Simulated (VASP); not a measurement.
Computed with PBEsol GGA, VASP's PBE PAW potentials (set 64) (plane waves; VASP 6.6.1).

The input files of a VASP run:

### INCAR
```
SYSTEM = SnS
PREC = Accurate; ENCUT = 400; LREAL = .False.
LASPH = .True.
EDIFF = 1E-6; NELM = 100; ALGO = Normal
LMAXMIX = 4
ISMEAR = 0; SIGMA = 0.05
GGA = PS
IBRION = 2; NSW = 60; ISIF = 3
EDIFFG = -0.01
LWAVE = .False.; LCHARG = .False.
```

POSCAR:
```
SnS
1
    0.0000000000     2.6352000000     2.6352000000
    2.6352000000     0.0000000000     2.6352000000
    2.6352000000     2.6352000000     0.0000000000
Sn S
1 1
Direct
  0.0000000000   0.0000000000   0.0000000000
  0.5000000000   0.5000000000   0.5000000000
```

**KPOINTS**
```
Automatic mesh
0
G
8 8 8
0 0 0
```

POTCAR, in this order: Sn_d S (PBE.64 set). Program: vasp_std.

Energy and stress use the plane-wave basis of the starting cell.

### Question
What does the run give for the energy per atom (σ→0), volume per atom?

### Answer

The energy per atom (σ→0) comes out as -4.752 eV/atom and the volume per atom is 23.52 Å³/atom.

**OSZICAR**
```
...
DAV:   3    -0.954950046477E+01    0.67007E+00   -0.20459E+00  1004   0.235E+01    0.155E+00
DAV:   4    -0.950686042759E+01    0.42640E-01   -0.11637E-01  1218   0.312E+00    0.451E-01
DAV:   5    -0.950496396761E+01    0.18965E-02   -0.49149E-03   884   0.584E-01    0.271E-01
DAV:   6    -0.950459181814E+01    0.37215E-03   -0.16820E-03   920   0.436E-01    0.947E-02
DAV:   7    -0.950457291205E+01    0.18906E-04   -0.94381E-05   938   0.106E-01    0.256E-02
DAV:   8    -0.950455009162E+01    0.22820E-04   -0.56797E-05   902   0.109E-01    0.911E-03
DAV:   9    -0.950455051843E+01   -0.42681E-06   -0.21736E-06   778   0.103E-02
   3 F= -.95045505E+01 E0= -.95045505E+01  d E =-.701484E+00
```

The structure was generated: SnS was put into the rock salt type (Fm-3m), which need not be its known phase. This run relaxes it. Symmetry was kept, so distortions that lower it aren't found.
